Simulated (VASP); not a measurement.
Data:

```xyz
2
Lattice="0.0000 2.6916 2.6916 2.6916 0.0000 2.6916 2.6916 2.6916 0.0000" Properties=species:S:1:pos:R:3 pbc="T T T"
Mg     0.0000     0.0000     0.0000
Se     2.6916     2.6916     2.6916
```

These are LDA (Ceperley-Alder, Perdew-Zunger), VASP's LDA PAW potentials (set 64) (plane waves; VASP 6.6.1) values and carry that method's errors. Numerical set-up: 400 eV cut-off, 15×15×15 Γ-centred mesh, Gaussian smearing of 0.010 eV, potentials Mg Se.

Task: Predict the energy per atom (σ→0).

Result: 
- energy per atom (σ→0): -4301 meV/atom

The absolute energy has meaning only against runs of the same code, potentials and settings.

The structure comes from a computed database's MgSe entry (Fm-3m); how it stands against other phases isn't given here. It was relaxed first.
